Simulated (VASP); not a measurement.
# Ti3Pd (Pm-3m) in VASP: relaxation of cell and atoms with r2SCAN

Aim: the relaxation of cell and atoms of Ti3Pd with r2SCAN.

Program: VASP 6.6.1. These are calculated values, not measurements. Logs are shortened: lines on timing, memory, paths and dates and some standing lists are left out, and cuts for length are marked.

### 1 The cell of the first run

Symmetry: Pm-3m, No. 221, cubic system. Conventional cell: a = 4.070 Å, b = 4.070 Å, c = 4.070 Å, α = 90.00°, β = 90.00°, γ = 90.00°. Ti (site symmetry 4/mmm) has 8 Ti at 2.88 Å and 4 Pd at 2.88 Å within 3.8 Å. Within 3.8 Å of Pd (site symmetry m-3m) lie 12 Ti at 2.88 Å.

### 2 Relaxation of cell and atoms, r2SCAN

Input file POSCAR:

```
Ti3Pd
1.0
    4.0700000000      0.0000000000      0.0000000000
    0.0000000000      4.0700000000      0.0000000000
    0.0000000000      0.0000000000      4.0700000000
Ti Pd
3 1
Direct
    0.0000000000      0.0000000000      0.0000000000
    0.0000000000      0.5000000000      0.5000000000
    0.5000000000      0.0000000000      0.5000000000
    0.5000000000      0.5000000000      0.0000000000
```

Input file INCAR.step1:

```
ALGO = Normal
EDIFF = 1E-4
ENCUT = 600
GGA = PE
ISMEAR = 1
LASPH = True
LCHARG = False
LREAL = False
LWAVE = True
NELM = 60
PREC = Accurate
SIGMA = 0.1
```

Input file INCAR.step2:

```
ALGO = Normal
EDIFF = 1E-7
EDIFFG = -0.02
ENCUT = 600
IBRION = 2
ISIF = 3
ISMEAR = 1
ISTART = 1
LASPH = True
LCHARG = False
LMIXTAU = True
LREAL = False
LWAVE = False
METAGGA = R2SCAN
NELM = 60
NSW = 80
PREC = Accurate
SIGMA = 0.1
```

Input file KPOINTS:

```
k-points
0
Gamma
  6 6 6
```

Potentials or basis: VASP PAW PBE potentials, release 64 (Ti_sv, Pd).

On the command line:

```
cat potpaw_PBE.64/Ti_sv/POTCAR potpaw_PBE.64/Pd/POTCAR > POTCAR
cp INCAR.step1 INCAR
mpirun -np 1 vasp_std > vasp.out
cp INCAR.step2 INCAR
mpirun -np 1 vasp_std > vasp.out
```

OUTCAR:

```text
EDIFF = 1E-7
   EDIFFG = -0.02
   ENCUT = 600
   IBRION = 2
   ISIF = 3
   ISMEAR = 1
   ISTART = 1
   LASPH = True
   LREAL = False
   METAGGA = R2SCAN
   NELM = 60
   NSW = 80
   PREC = Accurate

 ion  position               nearest neighbor table
   1  0.000  0.000  0.000-   2 2.88   3 2.88   4 2.88   2 2.88   3 2.88   2 2.88   4 2.88   2 2.88
                             3 2.88   4 2.88   3 2.88   4 2.88
   2  0.000  0.500  0.500-   1 2.88   3 2.88   4 2.88   1 2.88   4 2.88   1 2.88   3 2.88   1 2.88
                             3 2.88   4 2.88   4 2.88   3 2.88
   3  0.500  0.000  0.500-   1 2.88   2 2.88   4 2.88   1 2.88   4 2.88   2 2.88   4 2.88   4 2.88
                             1 2.88   2 2.88   1 2.88   2 2.88
   4  0.500  0.500  0.000-   1 2.88   2 2.88   3 2.88   2 2.88   3 2.88   1 2.88   3 2.88   3 2.88
                             1 2.88   2 2.88   2 2.88   1 2.88

  LATTYP: Found a simple cubic cell.
 ALAT       =     4.0700000000

  Lattice vectors:

 A1 = (   4.0700000000,   0.0000000000,   0.0000000000)
 A2 = (   0.0000000000,   4.0700000000,   0.0000000000)
 A3 = (   0.0000000000,   0.0000000000,   4.0700000000)

Analysis of symmetry for initial positions (statically):
=====================================================================
 Subroutine PRICEL returns:
 Original cell was already a primitive cell.

 Routine SETGRP: Setting up the symmetry group for a
 simple cubic supercell.

 Subroutine GETGRP returns: Found 48 space group operations
 (whereof 16 operations were pure point group operations)
 out of a pool of 48 trial point group operations.

The static configuration has the point symmetry D_4h.
 The point group associated with its full space group is O_h .

Analysis of symmetry for dynamics (positions and initial velocities):
=====================================================================
 Subroutine PRICEL returns:
 Original cell was already a primitive cell.

 Routine SETGRP: Setting up the symmetry group for a
 simple cubic supercell.

 Subroutine GETGRP returns: Found 48 space group operations
 (whereof 16 operations were pure point group operations)
 out of a pool of 48 trial point group operations.

The dynamic configuration has the point symmetry D_4h.
 The point group associated with its full space group is O_h .

 Subroutine INISYM returns: Found 48 space group operations
 (whereof 16 operations are pure point group operations),
 and found     1 'primitive' translations

----------------------------------------------------------------------------------------

                                     Primitive cell

[... 82 lines left out ...]
   ICHARG =      0    charge: 1-file 2-atom 10-const
   ISPIN  =      1    spin polarized calculation?
   LNONCOLLINEAR =      F non collinear calculations
   LSORBIT =      F    spin-orbit coupling
   LASPH  =      T    aspherical Exc in radial PAW
   ENCUT  =  600.0 eV  44.10 Ry    6.64 a.u.   8.13  8.13  8.13*2*pi/ulx,y,z
   NELM   =     60;   NELMIN=  2; NELMDL=  0     # of ELM steps
   EDIFF  = 0.1E-06   stopping-criterion for ELM
   LREAL  =      F    real-space projection
   EDIFFG = -.2E-01   stopping-criterion for IOM
   NSW    =     80    number of steps for IOM
   IBRION =      2    ionic relax: 0-MD 1-quasi-New 2-CG
   NFREE  =      1    steps in history (QN), initial steepest desc. (CG)
   ISIF   =      3    stress and relaxation
   ISYM   =      2    0-nonsym 1-usesym 2-fastsym
   POTIM  = 0.5000    time-step for ionic-motion
   TEBEG  =    0.0;   TEEND  =   0.0 temperature during run
   PSTRESS=    0.0 pullay stress
   NELECT =      46.0000    total number of electrons
   NUPDOWN=      -1.0000    fix difference up-down
   EMIN   =  10.00;   EMAX   =-10.00  energy-range for DOS
   EFERMI =   0.00;   METHOD = LEGACY
   ISMEAR =     1;   SIGMA  =   0.10  broadening in eV -4-tet -1-fermi 0-gaus
   EFERMI_NEDOS =   21; number of points for ismear=-14 and -15
   IALGO  =     38    algorithm
   IMIX   =      4    mixing-type and parameters
     AMIX     =   0.40;   BMIX     =  1.00
     AMIX_MAG =   1.60;   BMIX_MAG =  1.00
  volume/ion in A,a.u.               =      16.85       113.74
  Fermi-wavevector in a.u.,A,eV,Ry     =   1.441229  2.723528 28.261225  2.077141
  Thomas-Fermi vector in A             =   2.559885
   LORBIT       =      0    0 simple, 1 ext, 2 COOP (PROOUT), +10 PAW based schemes
   METAGGA = R2SCAN    functional components
   LHFCALC =     F    Hartree Fock is set to
   AEXX    =    0.0000 exact exchange contribution
   IVDW    =     0    specifies the selected vdW correction
   LEPSILON=     F    determine dielectric tensor
   LRPA    =     F    only Hartree local field effects (RPA)
 conjugate gradient relaxation of ions
 non-spin polarized calculation
 Methfessel and Paxton  Order N= 1 SIGMA  =   0.10
  energy-cutoff  :      600.00
  volume of cell :       67.42
 maximum number of plane-waves:      2301
 NGX is ok and might be reduce to    36
   NGX = 17   NGY = 17   NGZ = 17

--------------------------------------- Ionic step        1  -------------------------------------------

 number of electron      46.0000005 magnetization

 Free energy of the ion-electron system (eV)
  ---------------------------------------------------
  ext. energy  EPLUGINS =         0.00000000
  ---------------------------------------------------
  free energy    TOTEN  =       -62.64627923 eV

  energy without entropy =      -62.64005301  energy(sigma->0) =      -62.64420382

------------------------ aborting loop because EDIFF is reached ----------------------------------------

  FORCE on cell =-STRESS in cart. coord.  units (eV):
  Direction    XX          YY          ZZ          XY          YZ          ZX
  --------------------------------------------------------------------------------------
  -------------------------------------------------------------------------------------
  Total       -1.9374254     -1.9374254     -1.9374254      0.0000000     -0.0000000     -0.0000000
  in kB      -46.0418050    -46.0418050    -46.0418050      0.0000000     -0.0000000     -0.0000000
  external PRESSURE =     -46.0418050 kB  Pullay stress =       0.0000000 kB
[... 63 lines left out ...]
--------------------------------------- Ionic step        3  -------------------------------------------

 number of electron      46.0000000 magnetization

 Free energy of the ion-electron system (eV)
  ---------------------------------------------------
  ext. energy  EPLUGINS =         0.00000000
  ---------------------------------------------------
  free energy    TOTEN  =       -62.68134342 eV

  energy without entropy =      -62.67641669  energy(sigma->0) =      -62.67970117

 E-fermi :   9.1192     XC(G=0): -12.9983

 val. band max:        9.1162213483   @ k =   0.3333   0.3333   0.3333
 cond. band min:       9.1512963818   @ k =   0.5000   0.5000   0.3333
 fundamental gap:      0.0350750335
 Fermi energy:         9.1191869760

 k-point     1 :       0.0000    0.0000    0.0000
  band No.  band energies     occupation
      1     -50.0432      2.00000
      2     -49.8803      2.00000
      3     -49.8803      2.00000
      4     -25.4524      2.00000
      5     -25.4524      2.00000
      6     -25.4524      2.00000
[... 620 lines left out ...]
  FREE ENERGIE OF THE ION-ELECTRON SYSTEM (eV)
  ---------------------------------------------------
  free  energy   TOTEN  =       -62.6813434165 eV

  energy  without entropy=      -62.6764166880  energy(sigma->0) =      -62.67970117

 reached required accuracy - stopping structural energy minimisation
```

OUTCAR.step1:

```text
EDIFF = 1E-4
   ENCUT = 600
   GGA = PE
   ISMEAR = 1
[... 828 lines left out ...]
      0.00000      0.00000      0.00000         0.000000      0.000000      0.000000
      0.00000      2.03500      2.03500         0.000000      0.000000      0.000000
      2.03500      0.00000      2.03500         0.000000      0.000000      0.000000
      2.03500      2.03500      0.00000         0.000000      0.000000      0.000000
 -----------------------------------------------------------------------------------
    total drift:                                0.000000      0.000000      0.000000

  FREE ENERGIE OF THE ION-ELECTRON SYSTEM (eV)
  ---------------------------------------------------
  free  energy   TOTEN  =       -29.5801117786 eV

  energy  without entropy=      -29.5805906131  energy(sigma->0) =      -29.58027139
```

OSZICAR.step1:

```text
N       E                     dE             d eps       ncg     rms          rms(c)
DAV:   1     0.582161039996E+03    0.58216E+03   -0.25620E+04  1080   0.226E+03
DAV:   2     0.366236218604E+02   -0.54554E+03   -0.53638E+03  1080   0.612E+02
DAV:   3    -0.277852272252E+02   -0.64409E+02   -0.62506E+02  1886   0.175E+02
DAV:   4    -0.333742634434E+02   -0.55890E+01   -0.54910E+01  1656   0.466E+01
DAV:   5    -0.336170955968E+02   -0.24283E+00   -0.24059E+00  1598   0.866E+00    0.154E+01
DAV:   6    -0.297604787376E+02    0.38566E+01   -0.18283E+01  1391   0.380E+01    0.519E+00
DAV:   7    -0.297863715645E+02   -0.25893E-01   -0.50023E+00  1434   0.148E+01    0.437E+00
DAV:   8    -0.295556668452E+02    0.23070E+00   -0.13217E+00  1484   0.778E+00    0.190E+00
DAV:   9    -0.295860757690E+02   -0.30409E-01   -0.27523E-01  1717   0.390E+00    0.873E-01
DAV:  10    -0.295800169587E+02    0.60588E-02   -0.47153E-02  1311   0.145E+00    0.230E-01
DAV:  11    -0.295802129265E+02   -0.19597E-03   -0.46234E-03  1554   0.562E-01    0.839E-02
DAV:  12    -0.295801464692E+02    0.66457E-04   -0.15903E-03  1346   0.251E-01    0.450E-02
DAV:  13    -0.295801117786E+02    0.34691E-04   -0.23724E-04   881   0.152E-01
   1 F= -.29580112E+02 E0= -.29580271E+02  d E =0.478835E-03
```

Wall time 3.8 min (1 thread of Intel Xeon 6975P-C (Granite Rapids), shared host); peak memory 0.26 GiB.

Results:

- Free energy: -62.6813 eV
- Relaxed volume: 16.27 Å³/atom
- Relaxed cell: a = 4.022 Å, b = 4.022 Å, c = 4.022 Å, α = 90.00°, β = 90.00°, γ = 90.00°
- Space group after relaxing (to 0.1 Å): Pm-3m (No. 221)
- Energy gained by relaxing: 8.8 meV/atom
- Ionic steps: 3
- Pressure after relaxing: 0.0 GPa
- Band gap on the k mesh: zero (bands 23 and 24 overlap by 0.84 eV)

Step by step:
```csv
step,energy change (eV),largest force (eV/Å),pressure (GPa),volume (Å³)
1,0.0000,0.0000,-4.60,67.42
2,0.0005,0.0000,5.22,62.80
3,-0.0351,0.0000,-0.02,65.07
```

Final structure:
```yaml
crystal:
  lattice:
    - [4.02208, 0.00000, 0.00000]
    - [0.00000, 4.02208, 0.00000]
    - [0.00000, 0.00000, 4.02208]
  atoms:
    - { symbol: Ti, position: [0.00000, 0.00000, 0.00000] }
    - { symbol: Ti, position: [0.00000, 0.50000, 0.50000] }
    - { symbol: Ti, position: [0.50000, 0.00000, 0.50000] }
    - { symbol: Pd, position: [0.50000, 0.50000, 0.00000] }
```

Levels at points of the mesh, in eV from the Fermi level:
```
           k point  band 21  band 22  band 23  band 24  band 25  band 26
(0.00, 0.00, 0.00)    -0.36    -0.36     0.75     0.75     2.69     2.69
(0.50, 0.00, 0.00)    -0.79    -0.72    -0.72     0.95     0.95     1.31
(0.50, 0.50, 0.00)    -1.23    -0.76    -0.50    -0.09    -0.09     1.27
(0.50, 0.50, 0.50)    -0.74     0.32     0.32     0.32     0.63     0.82
```

Caveat: the PAW data sets were made with another functional, which shifts forces and pressure a little.
